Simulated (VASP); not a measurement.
All values below come from PBE GGA with D4 dispersion, VASP's PBE PAW potentials (set 64) (plane waves; VASP).

The input files of a VASP run:

File KPOINTS:
```
k-points along high-symmetry lines
15
Line-mode
Reciprocal
  0.000000   0.000000   0.000000 ! GAMMA
  0.500000   0.000000   0.500000 ! X

  0.500000   0.000000   0.500000 ! X
  0.625000   0.250000   0.625000 ! U

  0.375000   0.375000   0.750000 ! K
  0.000000   0.000000   0.000000 ! GAMMA

  0.000000   0.000000   0.000000 ! GAMMA
  0.500000   0.500000   0.500000 ! L

  0.500000   0.500000   0.500000 ! L
  0.500000   0.250000   0.750000 ! W

  0.500000   0.250000   0.750000 ! W
  0.500000   0.000000   0.500000 ! X
```

POSCAR:
```
Mg2Si
1
    0.0000000000     3.1456761991     3.1456761991
    3.1456761991     0.0000000000     3.1456761991
    3.1456761991     3.1456761991     0.0000000000
Mg Si
2 1
Direct
  0.2500000000   0.2500000000   0.2500000000
  0.7500000000   0.7500000000   0.7500000000
  0.0000000000   0.0000000000   0.0000000000
```

INCAR:
```
SYSTEM = Mg2Si
PREC = Accurate
ENCUT = 520
EDIFF = 1E-7
NELM = 100
ALGO = Normal
LREAL = .FALSE.
LASPH = .TRUE.
ISMEAR = 0
SIGMA = 0.05
GGA = PE
IVDW = 13
LWAVE = .FALSE.
LCHARG = .FALSE.
LORBIT = 11
ICHARG = 11
```

POTCAR, in this order: Mg Si (PBE.64 set). Program: vasp_std. Read from the step before: CHGCAR.

The run wrote:

### OSZICAR
```
       N       E                     dE             d eps       ncg     rms          rms(c)
DAV:   1     0.621912236066E+01    0.62191E+01   -0.28247E+03  1440   0.723E+02
DAV:   2    -0.736506126686E+01   -0.13584E+02   -0.13206E+02  2016   0.630E+01
DAV:   3    -0.771557350233E+01   -0.35051E+00   -0.32157E+00  1880   0.104E+01
DAV:   4    -0.771855820018E+01   -0.29847E-02   -0.29838E-02  2336   0.889E-01
DAV:   5    -0.771857274412E+01   -0.14544E-04   -0.14544E-04  1984   0.404E-02
DAV:   6    -0.771857286608E+01   -0.12197E-06   -0.12191E-06  2304   0.282E-03
DAV:   7    -0.771857286823E+01   -0.21466E-08   -0.20579E-08  2032   0.293E-04
   1 F= -.83733144E+01 E0= -.83732067E+01  d E =-.215557E-03
```

### OUTCAR
```
 val. band max:        3.7764645051   @ k =   0.0000   0.0000   0.0000

 cond. band min:       3.9467063788   @ k =   0.5000   0.0000   0.5000



 k-point     1 :       0.0000    0.0000    0.0000
  band No.  band energies     occupation
      1      -5.4589      2.00000
      2       3.7765      1.99089
      3       3.7765      1.99089
      4       3.7765      1.99089
      5       5.8217      0.00000
      6       6.3821      0.00000
      7       6.3821      0.00000
      8       6.3821      0.00000

 k-point     2 :       0.0357    0.0000    0.0357
  band No.  band energies     occupation
      1      -5.4431      2.00000
      2       3.6590      2.00000
      3       3.7219      1.99997
      4       3.7219      1.99997
      5       5.9475      0.00000
      6       6.3321      0.00000
      7       6.4588      0.00000
      8       6.4588      0.00000

 k-point     3 :       0.0714    0.0000    0.0714
  band No.  band energies     occupation
      1      -5.3957      2.00000
      2       3.3693      2.00000
      3       3.5757      2.00000
      4       3.5757      2.00000
      5       6.1938      0.00000
      6       6.2523      0.00000
      7       6.6706      0.00000
      8       6.6706      0.00000

 k-point     4 :       0.1071    0.0000    0.1071
  band No.  band energies     occupation
      1      -5.3172      2.00000
      2       2.9985      2.00000
      3       3.3742      2.00000
      4       3.3742      2.00000
      5       5.9937      0.00000
      6       6.5946      0.00000
      7       6.9800      0.00000
      8       6.9800      0.00000

 k-point     5 :       0.1429    0.0000    0.1429
  band No.  band energies     occupation
      1      -5.2084      2.00000
      2       2.5956      2.00000
      3       3.1488      2.00000
      4       3.1488      2.00000
      5       5.7598      0.00000
      6       6.7342      0.00000
      7       7.3534      0.00000
      8       7.3534      0.00000
...
```

The density is held fixed in this step, so its total energy and stress have no physical meaning.

The compound is Mg2Si in the antifluorite structure. It was relaxed first.
